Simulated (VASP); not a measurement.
# SrSi2N3 in VASP: notebook, part 2 of 2

VASP 6.6.1. The steps go on from the part before.

### 3 Single point, PBE

INCAR reads:

```
SYSTEM = SrSi2N3
PREC = Accurate
ENCUT = 520
EDIFF = 1E-6
ISMEAR = 1
SIGMA = 0.0653
LREAL = .False.
LASPH = .True.
NELM = 100
ALGO = Fast
ISIF = 2
LWAVE = .False.
LCHARG = .False.
GGA = PE
NBANDS = 45
```

KPOINTS reads:

```
Automatic mesh
0
Gamma
  3 3 1
  0 0 0
```

POSCAR reads:

```
SrSi2N3
1.0
   -5.1237790000      0.0000000000      0.0000000000
    0.0516750000      5.9000290000      0.0000000000
    0.0000000000      0.0000000000    -14.9461550000
Si N Sr
4 6 2
Direct
    0.0192206013      0.3070945922      0.7470180792
    0.4657729643      0.9684321891      0.7564713466
    0.0067196412      0.8248661151      0.8627786879
    0.4973215232      0.9320672831      0.9661660139
    0.3569911861      0.2162736827      0.7330455224
    0.8296373943      0.1046281298      0.7960286776
    0.3190305112      0.9317045730      0.8768799735
    0.8163291770      0.8354967408      0.9531842805
    0.4642145722      0.7126439548      0.7074838311
    0.9815414938      0.5137047631      0.8389583809
    0.9813064647      0.2820794610      0.9778548396
    0.4792675216      0.4588265583      0.8518352713
```

Potentials or basis: VASP PAW PBE potentials, release 64 (Si, N, Sr_sv).

The run is started by

```console
> cat potpaw_PBE.64/Si/POTCAR potpaw_PBE.64/N/POTCAR potpaw_PBE.64/Sr_sv/POTCAR > POTCAR
> mpirun -np 1 vasp_std > vasp.out
```

OUTCAR:

```text
SYSTEM = SrSi2N3
   PREC = Accurate
   ENCUT = 520
   EDIFF = 1E-6
   ISMEAR = 1
   LREAL = .False.
   LASPH = .True.
   NELM = 100
   ISIF = 2
   GGA = PE

 ion  position               nearest neighbor table
   1  0.019  0.307  0.747-   6 1.70   5 1.83  10 1.85  12 2.96   2 3.05  12 3.31  11 3.46
   2  0.466  0.968  0.756-   5 1.61   9 1.68   7 1.96   6 2.11   3 2.96   1 3.05   4 3.15  12 3.23
                            12 3.33
   3  0.007  0.825  0.863-   8 1.67   7 1.73  10 1.87   6 2.14   2 2.96   4 3.01   4 3.10  11 3.20
                            12 3.26  12 3.45  11 3.64
   4  0.497  0.932  0.966-   7 1.62   8 1.75   3 3.01   3 3.10   2 3.15  11 3.22  12 3.27  11 3.37
                            12 3.55
   5  0.357  0.216  0.733-   2 1.61   1 1.83  12 2.36
   6  0.830  0.105  0.796-   1 1.70   2 2.11   3 2.14  12 2.89  11 3.01
   7  0.319  0.932  0.877-   4 1.62   3 1.73   2 1.96  12 2.94  11 3.10  12 3.23
   8  0.816  0.835  0.953-   3 1.67   4 1.75  11 2.78  12 3.19  11 3.40
   9  0.464  0.713  0.707-   2 1.68  12 2.63
  10  0.982  0.514  0.839-   1 1.85   3 1.87  11 2.49  12 2.58  12 2.60
  11  0.981  0.282  0.978-  10 2.49   8 2.78   6 3.01   7 3.10   3 3.20   4 3.22  12 3.33  12 3.36
                             4 3.37   8 3.40   1 3.46   3 3.64
  12  0.479  0.459  0.852-   5 2.36  10 2.58  10 2.60   9 2.63   6 2.89   7 2.94   1 2.96   8 3.19
                             2 3.23   7 3.23   3 3.26   4 3.27   1 3.31   2 3.33  11 3.33  11 3.36

  LATTYP: Found a simple monoclinic cell.
 ALAT       =     5.1237790000
 B/A-ratio  =     2.9170178886
 C/A-ratio  =     1.1515436735
 COS(beta)  =    -0.0087580956

  Lattice vectors:

 A1 = (  -5.1237790000,   0.0000000000,   0.0000000000)
 A2 = (   0.0000000000,   0.0000000000,  14.9461550000)
 A3 = (   0.0516750000,   5.9000290000,   0.0000000000)

Analysis of symmetry for initial positions (statically):
=====================================================================
 Subroutine PRICEL returns:
 Original cell was already a primitive cell.

 Routine SETGRP: Setting up the symmetry group for a
 simple monoclinic supercell.

[... 154 lines left out ...]
 maximum number of plane-waves:     12187
 NGX is ok and might be reduce to    40
   NGX = 19   NGY = 21   NGZ = 55

 number of electron      66.0000000 magnetization

 Free energy of the ion-electron system (eV)
  ---------------------------------------------------
  ext. energy  EPLUGINS =         0.00000000
  ---------------------------------------------------
  free energy    TOTEN  =       -76.13475184 eV

  energy without entropy =      -76.13685004  energy(sigma->0) =      -76.13545124

 E-fermi :  -0.6393     XC(G=0):  -4.7999

 val. band max:       -0.6750080328   @ k =  -0.3333   0.3333   0.0000
 cond. band min:      -0.5990152244   @ k =   0.0000   0.3333   0.0000
 fundamental gap:      0.0759928084
 Fermi energy:        -0.6393241715

 k-point     1 :       0.0000    0.0000    0.0000
  band No.  band energies     occupation
      1     -37.2294      2.00000
      2     -34.9438      2.00000
      3     -19.4353      2.00000
      4     -19.3826      2.00000
      5     -19.2490      2.00000
      6     -18.2679      2.00000
[... 229 lines left out ...]
     44       4.1397      0.00000
     45       4.3037      0.00000

------------------------ aborting loop because EDIFF is reached ----------------------------------------

  FORCE on cell =-STRESS in cart. coord.  units (eV):
  Direction    XX          YY          ZZ          XY          YZ          ZX
  --------------------------------------------------------------------------------------
  -------------------------------------------------------------------------------------
  Total        0.4440793     -6.2202998      2.4641628     -3.6870513      0.5131316      2.2049666
  in kB        1.5746973    -22.0570729      8.7378778    -13.0742189      1.8195555      7.8187725
  external PRESSURE =      -3.9148326 kB  Pullay stress =       0.0000000 kB

 VOLUME and BASIS-vectors are now :
 -----------------------------------------------------------------------------
  energy-cutoff  :      520.00
  volume of cell :      451.83
      direct lattice vectors                 reciprocal lattice vectors
    -5.123779000  0.000000000  0.000000000    -0.195168449  0.001709369  0.000000000
     0.051675000  5.900029000  0.000000000     0.000000000  0.169490692  0.000000000
     0.000000000  0.000000000-14.946155000     0.000000000  0.000000000 -0.066906840

 POSITION                                       TOTAL-FORCE (eV/Angst)
 -----------------------------------------------------------------------------------
     -0.08261      1.81187    -11.16505        -2.798321     -0.177770     -1.407241
     -2.33647      5.71378    -11.30634        -2.389605     -2.199018      0.176593
      0.00820      4.86673    -12.89522         1.532766     -0.797812      2.899336
     -2.50000      5.49922    -14.44047        -2.865852      0.201655     -3.245361
     -1.81797      1.27602    -10.95621         4.562631      3.351186      0.964372
     -4.24547      0.61731    -11.89757         1.022207     -3.418657     -0.976379
     -1.58650      5.49708    -13.10598         1.484596     -0.324720      2.529326
     -4.13952      4.92946    -14.24644         1.529960      0.728485     -1.589726
     -2.34171      4.20462    -10.57416        -0.083263      0.294599     -1.480468
     -5.00266      3.03087    -12.53920        -0.882190      1.650565      0.780660
     -5.01342      1.66428    -14.61517         0.202662     -0.568782     -0.194985
     -2.43195      2.70709    -12.73166        -1.315592      1.260270      1.543872
 -----------------------------------------------------------------------------------
    total drift:                                0.000276     -0.000761      0.003823

  FREE ENERGIE OF THE ION-ELECTRON SYSTEM (eV)
  ---------------------------------------------------
  free  energy   TOTEN  =       -76.1347518391 eV

  energy  without entropy=      -76.1368500382  energy(sigma->0) =      -76.13545124
```

OSZICAR:

```text
N       E                     dE             d eps       ncg     rms          rms(c)
DAV:   1     0.540224352770E+03    0.54022E+03   -0.27497E+04   450   0.119E+03
DAV:   2    -0.828034123682E+01   -0.54850E+03   -0.52301E+03   610   0.290E+02
DAV:   3    -0.906484085608E+02   -0.82368E+02   -0.81342E+02   612   0.106E+02
[... 23 lines left out ...]
RMM:  27    -0.761347375446E+02   -0.23400E-04   -0.22313E-05   768   0.163E-02    0.976E-03
RMM:  28    -0.761347457694E+02   -0.82248E-05   -0.17634E-05   645   0.123E-02    0.734E-03
RMM:  29    -0.761347495352E+02   -0.37658E-05   -0.83665E-06   599   0.899E-03    0.659E-03
RMM:  30    -0.761347510796E+02   -0.15444E-05   -0.57406E-06   551   0.703E-03    0.500E-03
RMM:  31    -0.761347518391E+02   -0.75950E-06   -0.36011E-06   506   0.552E-03
   1 F= -.76134752E+02 E0= -.76135451E+02  d E =0.209820E-02
```

It took 6 min on 1 thread of Intel Xeon Platinum 8488C (Sapphire Rapids), shared host; peak memory 0.55 GiB.

What came out:

* Free energy: -76.1348 eV
* Largest force: 5.743 eV/Å
* Band gap on the k mesh: 0.08 eV, indirect (least direct gap 0.11 eV)

Forces on the atoms (eV/Å):
```
Si  -2.798 -0.178 -1.407
Si  -2.390 -2.199  0.177
Si   1.533 -0.798  2.899
Si  -2.866  0.202 -3.245
N    4.563  3.351  0.964
N    1.022 -3.419 -0.976
N    1.485 -0.325  2.529
N    1.530  0.728 -1.590
N   -0.083  0.295 -1.480
N   -0.882  1.651  0.781
Sr   0.203 -0.569 -0.195
Sr  -1.316  1.260  1.544
```

### 4 Single point, PBE

INCAR reads:

```
PREC = Accurate ; ENCUT = 520
EDIFF = 1E-7 ; ISMEAR = 1
SIGMA = 0.0653 ; LREAL = F
LASPH = T ; NELM = 100
ALGO = Fast ; ISIF = 2
LWAVE = F ; LCHARG = F
GGA = PE ; NBANDS = 45
```

KPOINTS reads:

```
regular mesh
0
Gamma
  3 3 1
```

POSCAR reads:

```
SrSi2N3
1.0
   -5.1237790000      0.0000000000      0.0000000000
    0.0516750000      5.9000290000      0.0000000000
    0.0000000000      0.0000000000    -14.9461550000
Si N Sr
4 6 2
Direct
    0.0446471635      0.3153787888      0.7600849182
    0.4712248487      0.9553746261      0.7580975174
    0.9547228331      0.8109299124      0.8489745356
    0.4958419965      0.9327877880      0.9661690916
    0.3105097596      0.2289963321      0.7139578039
    0.8534935687      0.0727706593      0.8167964938
    0.3008084060      0.9490622843      0.8620624502
    0.7970441617      0.8204961365      0.9616969716
    0.4610936309      0.6784492076      0.7336834122
    0.0154212416      0.5379590507      0.8331322002
    0.9883906625      0.2649505621      0.9840167588
    0.4841222997      0.4859926960      0.8428698217
```

The run is started by

```console
> cat potpaw_PBE.64/Si/POTCAR potpaw_PBE.64/N/POTCAR potpaw_PBE.64/Sr_sv/POTCAR > POTCAR
> mpirun -np 1 vasp_std > vasp.out
```

It took 5.9 min on 1 thread of Intel Xeon Platinum 8488C (Sapphire Rapids), shared host; peak memory 0.53 GiB.

It converged, with:

```yaml
Free_energy: -75.6894 eV
Largest_force: 5.488 eV/Å
Band_gap_on_the_k_mesh: 0.53 eV, indirect (least direct gap 0.56 eV)
```

Forces on the atoms (eV/Å):
```
Si   2.067 -2.548 -0.918
Si   1.037  1.750  0.200
Si  -1.897  2.338 -2.722
Si   1.336  0.421  0.703
N   -2.117 -2.162 -0.259
N    2.518  2.663  2.953
N   -0.307 -0.890 -2.966
N   -0.706 -0.401  1.266
N   -1.349  3.827  3.694
N    1.303 -2.205  0.603
Sr   0.083 -0.573  0.575
Sr  -1.968 -2.221 -3.128
```

Levels at points of the mesh, in eV from the valence-band top:
| k point | band 31 | band 32 | band 33 | band 34 | band 35 | band 36 |
| --- | --- | --- | --- | --- | --- | --- |
| (0.00, 0.00, 0.00) | -0.68 | -0.57 | -0.18 | 0.93 | 1.27 | 1.83 |

### 5 Overview

```tsv
further INCAR settings	mesh quality	gap on the mesh (eV)	largest force (eV/Å)
ALGO = Fast; EDIFF = 1e-06; NBANDS = 45	coarse	none	7.49
ALGO = Fast; EDIFF = 1e-06; NBANDS = 45	not flagged	0.08	5.74
ALGO = Fast; EDIFF = 1e-07; NBANDS = 45	not flagged	0.53	5.49
```

Alike in all rows: task single point; level PBE; potentials or basis VASP PAW PBE potentials, release 64 (Si, N, Sr_sv); no spin polarisation; cell as given; k mesh 3 × 3 × 1; cutoff (eV) 520; smearing methfessel-paxton 0.0653 eV.

Caveats: some runs use coarse meshes.

Total energies depend on the potentials used, so only differences within one code and one set of settings carry meaning.
